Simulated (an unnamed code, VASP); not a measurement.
# Cross-check of Mo (Mo wire along [100], 8 atoms a period) between VASP and the unnamed code, part 2 of 2

One calculation is typed for both programs; each brings its own data sets. How far apart do they land? Of the first pair: The structure shown is the start of the unnamed-code relaxation below; VASP solves that cell, so the two are compared at the walk's first step.

VASP 6.6.1 and the unnamed code.

So far: Set-up; the unnamed code: relaxation, PBE; VASP: single point, PBE, start cell, pair 1.

### 4. Differences

Known differences besides the potentials themselves: the cutoff is 420 eV in the unnamed code and 400 eV in VASP. Total energies have different zeros and are not compared.

Forces (eV/Å; atoms numbered as in POSCAR):

| atom | unnamed code x, y, z | VASP x, y, z |
| --- | --- | --- |
| Mo1 | 3.077, -0.660, 0.000 | 3.051, -0.662, 0.000 |
| Mo2 | 0.000, -0.358, 0.000 | 0.000, -0.361, 0.000 |
| Mo3 | 0.000, -2.164, 0.000 | 0.000, -2.137, 0.000 |
| Mo4 | -3.077, -0.660, 0.000 | -3.051, -0.662, 0.000 |
| Mo5 | -0.203, 2.510, 0.000 | -0.207, 2.485, 0.000 |
| Mo6 | 0.473, -0.589, 0.000 | 0.458, -0.573, 0.000 |
| Mo7 | 0.203, 2.510, 0.000 | 0.207, 2.485, 0.000 |
| Mo8 | -0.473, -0.589, 0.000 | -0.458, -0.573, 0.000 |

The forces differ by 14 meV/Å r.m.s., which is 1.1 % of the r.m.s. force of 1.253 eV/Å (both taken over all components).

### 5. The unnamed code: relaxation, PBE

This run makes the geometry at which the two programs are then compared. The cell compared in this pair holds 468.61 Å³, against 478.44 Å³ for the pair before.

The structure compared here is the end of the unnamed-code relaxation.

This is the run of step 2 again, met here at its other cell.

### 6. VASP: single point, PBE, cell relaxed in part, pair 2

The same cell, functional, mesh and smearing now go to VASP, with its own data sets.

The input, INCAR:

```
SYSTEM = Mo
PREC = Accurate
ENCUT = 500
EDIFF = 1E-06
NELM = 120
ISMEAR = -1
SIGMA = 0.05
LREAL = .FALSE.
ALGO = Normal
GGA = PE
NBANDS = 69
LASPH = .TRUE.
LORBIT = 11
LWAVE = .FALSE.
LCHARG = .FALSE.
ISIF = 2
GGA_COMPAT = .FALSE.
KPAR = 2
```

The input, POSCAR:

```
Mo
1.0
   13.1200000000      0.0000000000      0.0000000000
    0.0000000000     11.5400000000      0.0000000000
    0.0000000000      0.0000000000      3.0950913582
Mo
8
Direct
    0.2777159589      0.4172064397      0.0000000000
    0.5000000000      0.4383427104      0.0000000000
    0.5000000000      0.6900901015      0.0000000000
    0.7222840411      0.4172064397      0.0000000000
    0.3728833670      0.3070832736      0.5000000000
    0.3855437736      0.5745788028      0.5000000000
    0.6271166330      0.3070832736      0.5000000000
    0.6144562264      0.5745788028      0.5000000000
```

The input, KPOINTS:

```
Automatic mesh
0
Gamma
1 1 26
0 0 0
```

Potentials, in the order of the species: Mo_sv (PBE family, release 64).

Started as:

```console
mpirun -np 2 vasp_std
```

Numbers of over 12 decimals in the logs are rounded to 6 here.

Log:

```text
[... set-up lines as in an earlier step ...]
 entering main loop
       N       E                     dE             d eps       ncg     rms          rms(c)
DAV:   1     0.102304377357E+04    0.10230E+04   -0.68688E+04  2764   0.137E+03
DAV:   2    -0.368216975202E+02   -0.10599E+04   -0.10302E+04  2256   0.400E+02
DAV:   3    -0.810762064830E+02   -0.44255E+02   -0.42091E+02  2419   0.651E+01
DAV:   4    -0.833452951687E+02   -0.22691E+01   -0.22067E+01  2608   0.105E+01
[...]
DAV:  21    -0.743543265677E+02   -0.50020E-04   -0.11810E-05  1872   0.151E-02    0.374E-03
DAV:  22    -0.743543408480E+02   -0.14280E-04   -0.41575E-06  1592   0.554E-03    0.165E-03
DAV:  23    -0.743543415471E+02   -0.69913E-06   -0.12182E-06  1456   0.278E-03
   1 F= -.74354342E+02 E0= -.74309309E+02  d E =-.900642E-01
```

From OUTCAR (step 6):

```text
  Total        0.5179150      0.4121765      0.6435201      0.0000000      0.0000000      0.0000000
  in kB        1.7707449      1.4092262      2.2001869      0.0000000      0.0000000      0.0000000
  external PRESSURE =       1.7933860 kB  Pullay stress =       0.0000000 kB

 POSITION                                       TOTAL-FORCE (eV/Angst)
 -----------------------------------------------------------------------------------
      3.64363      4.81456      0.00000        -0.104780      0.079664     -0.000000
      6.56000      5.05847      0.00000         0.000000     -0.006958     -0.000000
      6.56000      7.96364      0.00000         0.000000      0.058670     -0.000000
      9.47637      4.81456      0.00000         0.104780      0.079664     -0.000000
      4.89223      3.54374      1.54755         0.069664     -0.109320     -0.000000
      5.05833      6.63064      1.54755        -0.040854      0.003800      0.000000
      8.22777      3.54374      1.54755        -0.069664     -0.109320     -0.000000
      8.06167      6.63064      1.54755         0.040854      0.003800     -0.000000
 -----------------------------------------------------------------------------------
    total drift:                                0.000000     -0.000933     -0.000000

  FREE ENERGIE OF THE ION-ELECTRON SYSTEM (eV)
  ---------------------------------------------------
  free  energy   TOTEN  =       -74.3543415471 eV

  energy  without entropy=      -74.2642773225  energy(sigma->0) =      -74.30930943

[... 1 part as in an earlier step ...]

[... 2 further parts left out ...]
[key lines of the parts left out:]
E-fermi :   0.7410
```

### 7. Comparison

What differs besides the data sets and the points named for the pairs above, as far as they apply: the cutoff is 420 eV in the unnamed code and 500 eV in VASP; the unnamed code's pressure holds a Pulay correction, VASP's none. Total energies have different zeros and are not compared.

Compared:

| quantity | unnamed code | VASP | difference |
| --- | --- | --- | --- |
| pressure (GPa) | 0.00 | 0.18 | -0.17 |

Forces (eV/Å; atoms numbered as in POSCAR):

| atom | unnamed code x, y, z | VASP x, y, z |
| --- | --- | --- |
| Mo1 | -0.002, 0.001, 0.000 | -0.105, 0.080, 0.000 |
| Mo2 | 0.000, 0.001, 0.000 | 0.000, -0.007, 0.000 |
| Mo3 | 0.000, 0.001, 0.000 | 0.000, 0.059, 0.000 |
| Mo4 | 0.002, 0.001, 0.000 | 0.105, 0.080, 0.000 |
| Mo5 | 0.001, -0.001, 0.000 | 0.070, -0.109, 0.000 |
| Mo6 | 0.001, -0.002, 0.000 | -0.041, 0.004, 0.000 |
| Mo7 | -0.001, -0.001, 0.000 | -0.070, -0.109, 0.000 |
| Mo8 | -0.001, -0.002, 0.000 | 0.041, 0.004, 0.000 |

The forces differ by 55 meV/Å r.m.s., where the r.m.s. force is 0.001 eV/Å in the unnamed code and 0.056 eV/Å in VASP: the atoms lie near their places of rest in the unnamed code, so a percentage would say little (all taken over all components).

### 8. Results

| Property | Result |
| --- | --- |
| r.m.s. force difference (single point, PBE, start cell, pair 1) | 1.1 % of the r.m.s. force |
| r.m.s. force difference (single point, PBE, cell relaxed in part, pair 2) | 55 meV/Å |

In words: The r.m.s. force difference is 55 meV/Å (single point, PBE, cell relaxed in part, pair 2), beyond the 12 meV/Å picked in this series as the mark of a large difference. What causes the difference of the single point, PBE, cell relaxed in part, pair 2 pair stays open here. Such differences can come from data sets, numerical settings and the points named under the comparisons, not from the functional's error against experiment.

[Lines on the potential files, build, host, timing and source positions are cut from VASP's logs without a mark.]

[Logs are printed without paths, hosts, clocks, repeated set-up lines and the standing remarks that a program may print on its own settings, such as how far it seeks lower states.]

[Hosts, paths, dates, database ids (printed as entryN), source tags and the programs' standing remarks are cut or masked in the printed files.]

[VASP runs that did not converge can be left out without a line of their own.]
